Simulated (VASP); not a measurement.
These are PBEsol GGA, VASP's PBE PAW potentials (set 64) (plane waves; VASP) values and carry that method's errors.

The input files of a VASP run:

INCAR:
```
! general
SYSTEM   =  Sr
PREC     =  Accurate
ENCUT    =  520
LREAL    =  F
LASPH    =  T   ! aspherical one-centre terms

! electronic loop
EDIFF    =  1E-7   ! SCF stop (eV)
NELM     =  100   ! most electronic steps
ALGO     =  Normal   ! blocked Davidson
LMAXMIX  =  4

! smearing
ISMEAR   =  0   ! Gaussian
SIGMA    =  0.05

! functional
GGA      =  PS   ! PBEsol

! ions
ISIF     =  2   ! forces and stress, cell fixed

! output
LWAVE    =  F
LCHARG   =  F
```

File POSCAR:
```
Sr
1
    0.0000000000     2.8962773706     2.8962773706
    2.8962773706     0.0000000000     2.8962773706
    2.8962773706     2.8962773706     0.0000000000
Sr
1
Direct
  0.0000000000   1.0000000000   0.0000000000
```

File KPOINTS:
```
Automatic mesh
0
Gamma
8 8 8
0 0 0
```

POTCAR, in this order: Sr_sv (PBE.64 set). Program: vasp_std.

The run wrote:

OSZICAR:
```
       N       E                     dE             d eps       ncg     rms          rms(c)
DAV:   1     0.359233074939E+02    0.35923E+02   -0.51398E+03   522   0.988E+02
DAV:   2    -0.422120659171E+00   -0.36345E+02   -0.35759E+02   614   0.168E+02
DAV:   3    -0.178211364471E+01   -0.13600E+01   -0.13547E+01   743   0.267E+01
DAV:   4    -0.184423844061E+01   -0.62125E-01   -0.62113E-01   786   0.407E+00
DAV:   5    -0.184597812227E+01   -0.17397E-02   -0.17395E-02   758   0.442E-01    0.124E+01
DAV:   6    -0.184109810194E+01    0.48800E-02   -0.53030E-03   673   0.100E+00    0.709E+00
DAV:   7    -0.183806339469E+01    0.30347E-02   -0.11547E-02   842   0.133E+00    0.220E-01
DAV:   8    -0.183804440718E+01    0.18988E-04   -0.38015E-04   649   0.152E-01    0.579E-02
DAV:   9    -0.183806120331E+01   -0.16796E-04   -0.57627E-05   837   0.519E-02    0.271E-02
DAV:  10    -0.183806364803E+01   -0.24447E-05   -0.61209E-06   648   0.228E-02    0.732E-03
DAV:  11    -0.183806333410E+01    0.31393E-06   -0.33193E-07   782   0.445E-03    0.167E-03
DAV:  12    -0.183806318107E+01    0.15303E-06   -0.39033E-08   334   0.112E-03    0.150E-03
DAV:  13    -0.183806317204E+01    0.90265E-08   -0.18152E-08   314   0.999E-04
   1 F= -.18380632E+01 E0= -.18378715E+01  d E =-.383379E-03
```

### OUTCAR
```
------------------------ aborting loop because EDIFF is reached ----------------------------------------
  FORCE on cell =-STRESS in cart. coord.  units (eV):
  Direction    XX          YY          ZZ          XY          YZ          ZX
  --------------------------------------------------------------------------------------
  Total        0.2656275      0.2656275      0.2656275      0.0000000     -0.0000000     -0.0000000
  in kB        8.7585704      8.7585704      8.7585704      0.0000000     -0.0000000     -0.0000000
  external PRESSURE =       8.7585704 kB  Pullay stress =       0.0000000 kB
  volume of cell :       48.59
      direct lattice vectors                 reciprocal lattice vectors
     0.000000000  2.896277371  2.896277371    -0.172635399  0.172635399  0.172635399
     2.896277371  0.000000000  2.896277371     0.172635399 -0.172635399  0.172635399
     2.896277371  2.896277371  0.000000000     0.172635399  0.172635399 -0.172635399
 POSITION                                       TOTAL-FORCE (eV/Angst)
 -----------------------------------------------------------------------------------
      0.00000      0.00000      0.00000        -0.000000     -0.000000      0.000000
 -----------------------------------------------------------------------------------
    total drift:                               -0.000000     -0.000000     -0.000000
  FREE ENERGIE OF THE ION-ELECTRON SYSTEM (eV)
  ---------------------------------------------------
  free  energy   TOTEN  =        -1.8380631720 eV

  energy  without entropy=       -1.8376797930  energy(sigma->0) =       -1.83787148
```
(Selected blocks of OUTCAR.)

### OUTCAR
```
 val. band max:        1.9217730962   @ k =  -0.2500   0.5000   0.2500

 cond. band min:       2.0307749190   @ k =  -0.3750   0.2500   0.1250


 Fermi energy:         1.9638701666

 k-point     1 :       0.0000    0.0000    0.0000
  band No.  band energies     occupation
      1     -34.3703      2.00000
      2     -16.2423      2.00000
      3     -16.2423      2.00000
      4     -16.2423      2.00000
      5      -1.9129      2.00000
      6       4.3927      0.00000
      7       4.3927      0.00000
      8       4.3927      0.00000
      9       6.0781      0.00000

 k-point     2 :       0.1250    0.0000    0.0000
  band No.  band energies     occupation
      1     -34.3666      2.00000
      2     -16.2890      2.00000
      3     -16.2483      2.00000
      4     -16.2483      2.00000
      5      -1.6309      2.00000
      6       3.9894      0.00000
      7       4.5155      0.00000
      8       4.5155      0.00000
      9       5.9195      0.00000

 k-point     3 :       0.2500    0.0000    0.0000
  band No.  band energies     occupation
      1     -34.3577      2.00000
      2     -16.3992      2.00000
      3     -16.2628      2.00000
      4     -16.2628      2.00000
      5      -0.8621      2.00000
      6       3.2338      0.00000
      7       4.5658      0.00000
      8       4.5658      0.00000
      9       6.0105      0.00000

 k-point     4 :       0.3750    0.0000    0.0000
  band No.  band energies     occupation
      1     -34.3487      2.00000
      2     -16.5061      2.00000
      3     -16.2773      2.00000
      4     -16.2773      2.00000
      5       0.1345      2.00000
      6       2.5572      0.00000
      7       4.3322      0.00000
      8       4.3322      0.00000
      9       6.7558      0.00000

 k-point     5 :       0.5000    0.0000    0.0000
  band No.  band energies     occupation
      1     -34.3450      2.00000
      2     -16.5495      2.00000
      3     -16.2832      2.00000
...
```

The compound is Sr in the fcc structure. This cell is one point of a volume scan, at 0.94 of the reference volume. The band edges printed are the extremes over the points of the 8 × 8 × 8 mesh only, so the small gap between them doesn't show a true gap: fcc Sr is a metal at ambient pressure, and bands can cross between mesh points.
